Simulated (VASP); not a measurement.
Consider the following.

```
CELL_PARAMETERS angstrom
      0.00000     3.03770     3.03770
      3.03770     0.00000     3.03770
      3.03770     3.03770     0.00000
ATOMIC_POSITIONS crystal
  Hg 0.00000 0.00000 0.00000
  Se 0.25000 0.25000 0.25000
```

Method: HSE06 screened hybrid, VASP's PBE PAW potentials (set 64) (plane waves; VASP 6.6.1). Run with 520 eV cut-off, 6×6×6 Γ-centred mesh, Gaussian smearing of 0.050 eV, potentials Hg Se.

Give the stress tensor in GPa (positive for a compressed cell).

```
3.12  0.00  0.00
0.00  3.12  0.00
0.00  0.00  3.12
```
The pressure is its mean diagonal, 3.12 GPa.

The compound is HgSe in the zinc blende structure. This cell is one point of a volume scan, at 0.91 of the reference volume. The cell's shape comes from a PBE relaxation.
